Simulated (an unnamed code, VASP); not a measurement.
# Ti2CO2: VASP beside the unnamed code

Wanted: the spread between two codes on one cell, functional and k mesh. The cell is taken from a series of runs on this material, whose earlier steps may have relaxed, scaled, displaced or heated it; both programs get it as it stands.

Calculated with the unnamed code; plane waves, with VASP 6.6.1 beside it; PBEsol, spin-orbit coupling.

## Step 1: Starting point

The cell holds 10 atoms: 2 C, 4 Ti and 4 O. Its edges and angles: a = 2.983 Å, b = 2.983 Å, c = 46.400 Å, α = 90.0°, β = 90.0°, γ = 120.0°. Vacuum lies along c.

## Step 2: unnamed code: single point, PBEsol, spin-orbit coupling

The unnamed code runs on its PAW fully relativistic soft_1 files.

With cell and atoms fixed, the geometry can't cause a difference; cores, projectors, grids and the points listed under the comparison can.

File input.yaml:

```yaml
crystal:
  lattice:
    - [2.9826688811, 0.0, 0.0]
    - [-1.4913344405, 2.5830670221, 0.0]
    - [0.0, 0.0, 46.4]
  atoms:
    - { symbol: C, position: [0.0, 0.0, 0.4225925787] }
    - { symbol: Ti, position: [0.3333333333, 0.6666666667, 0.4504337059] }
    - { symbol: Ti, position: [0.6666666667, 0.3333333333, 0.394745721] }
    - { symbol: O, position: [0.6666666667, 0.3333333333, 0.469926986] }
    - { symbol: O, position: [0.3333333333, 0.6666666667, 0.375140669] }
    - { symbol: C, position: [0.3333333333, 0.6666666667, 0.5774074213] }
    - { symbol: Ti, position: [0.6666666667, 0.3333333333, 0.605254279] }
    - { symbol: Ti, position: [0.0, 0.0, 0.5495662941] }
    - { symbol: O, position: [0.0, 0.0, 0.624859331] }
    - { symbol: O, position: [0.6666666667, 0.3333333333, 0.530073014] }
  periodic: [true, true, false]
kpoints:
  mp_grid: { grid: [9, 9, 1] }
  band_path:
    path: [[0.0, 0.0, 0.0], [0.5, 0.0, 0.0], [0.3333333333, 0.3333333333, 0.0]]
    npoints: 1
hamiltonian:
  xc: pbesol
  pseudopotentials: { kind: paw_fr, paw: { folder: soft_1 }, xc_functional: pbe }
scf:
  occupations: { method: fermi_dirac, width: 0.02 }
  n_extra_bands: 14
magnetization:
  noncollinear: true
  spin_orbit: true
output:
  eigenvalues: true
  forces: true
  stress: true
  write_density: true
  write_potential: true
  elf: true
  volumetric_format: npy
```

On the command line:

```bash
$ dft run input.yaml --threads 4 --pin off --max-ram 17510MiB --backend cpu --events-out ev --progress --plain --runs-dir out
```

Numbers of over 12 decimals in the logs are rounded to 6 here.

Log:

```text
scf.n_extra_bands = 14 over 80 filled bands (N_el = 80.0): the run solves 94 bands
Engine: dft, aarch64-unknown-linux-gnu
Pseudopotentials: kind: paw_fr
Pseudopotential: C, paw, valence charge 4, recommended cutoff 420 eV (normal), soft_1/C.paw
Pseudopotential: Ti, paw, valence charge 12, recommended cutoff 420 eV (normal), soft_1/Ti.paw
Pseudopotential: O, paw, valence charge 6, recommended cutoff 420 eV (normal), soft_1/O.paw
Functional definition: PBEsol
  exchange = pbesol_x
  correlation = pbesol_c
non-collinear run that drives no moment, with spin-orbit: no starting moment large enough to seed its density (crystal.atoms[].spin), no starting occupations that ask for one, no magnetisation constraint and no magnetic field, so the semilocal B_xc is pinned to zero
Crystal: 10 atoms, lattice volume = 357.486 Å³
Basis set: ecut = 420 eV, 6815 PW (Γ), exchange–correlation on 40×40×640 points (8 copies of the dense FFT grid, shifted against one another)
Bands: 94, of which v1, the nominal top of the filled ones, is band 80 counted from 1 (79 counted from 0)
Symmetry: 12 space group operations + 12 with time reversal
Magnetic group: BNS 164.86 (UNI 1316), of the structure as read, at distance tolerance 7.1e-5 Å
k-points: 12 of 81
Projection manifold: j_resolved (fully-relativistic pseudo-atomic orbitals)
Non-local potential: C, projectors of the file, resolved by j, l = 0: 2, l = 1: 4, l = 2: 2
Non-local potential: Ti, projectors of the file, resolved by j, l = 0: 3, l = 1: 4, l = 2: 6, l = 3: 2
Non-local potential: O, projectors of the file, resolved by j, l = 0: 2, l = 1: 4, l = 2: 2
PAW form: soft (Blöchl's): semilocal exchange-correlation on the pseudo side does not see the compensation charge
PAW frozen core: C, regenerated for the run's functional, and the local potential with it (the file was generated under x = pbe(κ = 0.804, μ = 0.219515), c = pbe(β = 0.066725))
PAW frozen core: Ti, regenerated for the run's functional, and the local potential with it (the file was generated under x = pbe(κ = 0.804, μ = 0.219515), c = pbe(β = 0.066725))
PAW frozen core: O, regenerated for the run's functional, and the local potential with it (the file was generated under x = pbe(κ = 0.804, μ = 0.219515), c = pbe(β = 0.066725))
PAW one-centre angular grid: C, 110 points (default); XC on 64 Gauss nodes
PAW one-centre angular grid: Ti, 590 points (default); XC on 96 Gauss nodes
PAW one-centre angular grid: O, 110 points (default); XC on 64 Gauss nodes
Initial density: superposition of atomic densities (neutral atoms: chi_scale 0, normalization atom)
Initial wavefunctions: pseudopotential atomic-orbital guess
Functional: x = pbesol(κ = 0.804, μ = 0.123457), c = pbesol(β = 0.046)
SCF iter   1: F=—  HF=-12656.914333 eV  |F-HF|=—  |Δ(HF+E_count)|=         —  Δρ=1.15e-1  dr2=5.62e1  dr2_m=0.00e0 (ungated)  ethr=3.10e-3  |M|=0.00e0 ∫|m|=0.00e0 μB  |m|>n=0.0e0 m-floor=0.0e0 τ_xc=0.0e0  β_m=0.30  ⟨swp⟩=10.1  Hψ=4050  notcnv=0  defer=14
preconditioner: auto → Resta (q_TF=auto, 2.126 Å⁻¹)  ε∞=2.6  [insulator: Δε(μ)=2.706 eV  Ē_g=10.884 eV  σ=0.020 eV  W_gap=1.00  n_scr=30 (ndim 8)  ℏωp=13.6 eV  f_vac=0.681  D(μ)=0.00/eV (n_scr^D=0)  ε∞_Penn≈2.6  vacuum switching on, ρ_ref=8.6e-3 e/Å³]
spin=Noncollinear: Resta preconditioning applied to the charge; magnetization (m_x, m_y, m_z) channels mix plain (no charge-response kernel on spin).
SCF iter   2: F=—  HF=-12644.259299 eV  |F-HF|=—  |Δ(HF+E_count)|=    1.27e1  Δρ=2.48e-2  dr2=3.14e0  dr2_m=0.00e0 (ungated)  ethr=3.10e-3  |M|=0.00e0 ∫|m|=0.00e0 μB  |m|>n=0.0e0 m-floor=0.0e0 τ_xc=0.0e0  β_m=0.32  ⟨swp⟩=5.4  Hψ=1692  notcnv=0  defer=116
SCF iter   3: F=—  HF=-12643.703159 eV  |F-HF|=—  |Δ(HF+E_count)|=   5.56e-1  Δρ=1.66e-2  dr2=8.41e-1  dr2_m=0.00e0 (ungated)  ethr=3.10e-3  |M|=0.00e0 ∫|m|=0.00e0 μB  |m|>n=0.0e0 m-floor=0.0e0 τ_xc=0.0e0  β_m=0.47  ⟨swp⟩=2.7  Hψ=875  notcnv=0  defer=116
SCF iter   4: F=—  HF=-12643.554966 eV  |F-HF|=—  |Δ(HF+E_count)|=   1.48e-1  Δρ=9.49e-3  dr2=3.59e-1  dr2_m=0.00e0 (ungated)  ethr=1.05e-3  |M|=0.00e0 ∫|m|=0.00e0 μB  |m|>n=0.0e0 m-floor=0.0e0 τ_xc=0.0e0  β_m=0.46  ⟨swp⟩=4.4  Hψ=1092  notcnv=0  defer=84
SCF iter   5: F=—  HF=-12643.514454 eV  |F-HF|=—  |Δ(HF+E_count)|=   4.05e-2  Δρ=2.03e-3  dr2=2.09e-2  dr2_m=0.00e0 (ungated)  ethr=4.49e-4  |M|=0.00e0 ∫|m|=0.00e0 μB  |m|>n=0.0e0 m-floor=0.0e0 τ_xc=0.0e0  β_m=0.65  ⟨swp⟩=3.6  Hψ=1068  notcnv=0  defer=84
SCF iter   6: F=—  HF=-12643.531155 eV  |F-HF|=—  |Δ(HF+E_count)|=   1.67e-2  Δρ=2.50e-3  dr2=1.59e-1  dr2_m=0.00e0 (ungated)  ethr=2.62e-5  |M|=0.00e0 ∫|m|=0.00e0 μB  |m|>n=0.0e0 m-floor=0.0e0 τ_xc=0.0e0  β_m=0.65  ⟨swp⟩=5.5  Hψ=1477  notcnv=0  defer=82
[...]
SCF iter  14: F=-12643.521977 eV  HF=-12643.521977 eV  |F-HF|=5.49e-8  |Δ(HF+E_count)|=   7.77e-8  Δρ=4.49e-6  dr2=6.21e-8  dr2_m=0.00e0 (ungated)  ethr=1.25e-10  |M|=0.00e0 ∫|m|=0.00e0 μB  |m|>n=0.0e0 m-floor=0.0e0 τ_xc=0.0e0  ⟨swp⟩=26.9  Hψ=6843  notcnv=0
SCF 1 converged in 14 iterations: F = -12643.521977 eV  dr2 = 6.21e-8
  greatest PAW one-centre occupation: 0.998 electrons in one spin orbital (limit 2), on the Ti atom at site 6 (counted from 0), in its partial waves of l = 0
NSCF: frozen V_eff on 3 k-points
WARN: The output density's exchange-correlation potential varies sharply where the density is thin. Do not read a vacuum level from v_tot or v_xc, or from such a field of the output density. On a cell that repeats whose density bears no net charge and no dipole along the vacuum's axis use v_es (v_loc + v_h of the components); under efield.dipole_correction with no amplitude use v_es + v_field, which holds any externa [...]
SCF converged after 14 iterations
Magnetization: |M| = 0.0000 μB,  M = (+0.0000, +0.0000, +0.0000) μB
Absolute magnetization: 0.0000 μB (∫|m|)
  site 0: m = (+0.0000, +0.0000, +0.0000) μB, |m| = 0.0000 μB  (R = 0.89 Å)
  site 1: m = (+0.0000, +0.0000, +0.0000) μB, |m| = 0.0000 μB  (R = 0.80 Å)
  site 2: m = (+0.0000, +0.0000, +0.0000) μB, |m| = 0.0000 μB  (R = 0.80 Å)
  site 3: m = (+0.0000, +0.0000, +0.0000) μB, |m| = 0.0000 μB  (R = 0.80 Å)
  site 4: m = (+0.0000, +0.0000, +0.0000) μB, |m| = 0.0000 μB  (R = 0.80 Å)
  site 5: m = (+0.0000, +0.0000, +0.0000) μB, |m| = 0.0000 μB  (R = 0.89 Å)
  site 6: m = (+0.0000, +0.0000, +0.0000) μB, |m| = 0.0000 μB  (R = 0.80 Å)
  site 7: m = (+0.0000, +0.0000, +0.0000) μB, |m| = 0.0000 μB  (R = 0.80 Å)
  site 8: m = (+0.0000, +0.0000, +0.0000) μB, |m| = 0.0000 μB  (R = 0.80 Å)
  site 9: m = (+0.0000, +0.0000, +0.0000) μB, |m| = 0.0000 μB  (R = 0.80 Å)
Free energy (F): -12643.521977 eV
Harris-Foulkes:  -12643.521977 eV  (|F-HF|=5.49e-8)
Internal energy: -12643.521881 eV  (E = F + TS)
E sigma→0 (E₀):  -12643.521929 eV
Entropy (-TS):   -0.000097 eV (-0.010 meV/atom)
Fermi energy:    -5.710207 eV
--- Per-component energies (eV) ---
  E_band       = -2071.305679
  E_kinetic    = 1967.641224
  E_local      = -536228.226824  (includes V_loc(G=0)·N_el)
  E_nonlocal   = 497.352884
  E_hartree    = 266814.596592
  E_xc         = -842.699713
  E_vxc        = -1065.729733  (∫ρ·V_xc dr)
  E_paw        = -4882.086220  (= ΣΔE_a)
  E_vpaw       = -871.535217  (= ΣTr[D̂ρ^β])
  E_aug_tail   = 0.002869  (compensation charges beyond the density's cutoff)
  E_ewald      = 260029.154295
  E_core_change = 0.743013  (= ΣΔE_core)
  E_smearing   = -0.000097  (= −TS)
  E_closure    = 0.000000  (closes the sum)
  Σ components = -12643.521977   (vs F -12643.521977, Δ=0.00e0)
--- Forces (eV/Å), atoms counted from 1 ---
  atom   1  C     -0.00000000    -0.00000000    -0.01346106
  atom   2  Ti    -0.00000000     0.00000000    -0.04676566
  atom   3  Ti     0.00000000    -0.00000000    -0.08631551
  atom   4  O      0.00000000     0.00000000     0.00060162
  atom   5  O      0.00000000    -0.00000000    -0.02927297
  atom   6  C      0.00000000     0.00000000     0.01346106
  atom   7  Ti    -0.00000000     0.00000000     0.08631551
  atom   8  Ti     0.00000000    -0.00000000     0.04676566
  atom   9  O     -0.00000000     0.00000000     0.02927297
  atom  10  O     -0.00000000    -0.00000000    -0.00060162
  max |Σ_I F_I| component: 2.78e-17 eV/Å
--- 2D stress c σ (N/m, compression-positive) ---
        4.776626      -0.000000       0.000000
        0.000000       4.776626       0.000000
        0.000000       0.000000       0.000000
  P = ½ c Tr σ = 4.7766 N/m
--- Band table (eV; the first three rows and the last of 12) ---
  k-point 0: bands = [... 76 lower, -5.8261, -5.8261, -5.8082, -5.8082, -5.1877, -5.1877, -5.1866, -5.1866, ... 10 higher]
  k-point 1: bands = [... 76 lower, -6.5462, -6.5462, -6.5336, -6.5336, -5.0472, -5.0472, -5.0243, -5.0243, ... 10 higher]
  k-point 2: bands = [... 76 lower, -7.1707, -7.1707, -7.0677, -7.0677, -5.2615, -5.2615, -5.2039, -5.2039, ... 10 higher]
  k-point 11: bands = [... 76 lower, -8.7905, -8.7905, -8.5522, -8.5522, -4.6334, -4.6334, -4.6332, -4.6332, ... 10 higher]
```

Wall time 78 s (4 threads of Arm Neoverse V1, shared host); peak memory 2.5 GiB.

[end of part 1 of 2]

[Lines on the potential files, build, host, timing and source positions are cut from VASP's logs without a mark.]

[Logs are printed without paths, hosts, clocks, repeated set-up lines and the standing remarks that a program may print on its own settings, such as how far it seeks lower states.]

[Hosts, paths, dates, database ids (printed as entryN), source tags and the programs' standing remarks are cut or masked in the printed files.]

[VASP runs that did not converge can be left out without a line of their own.]
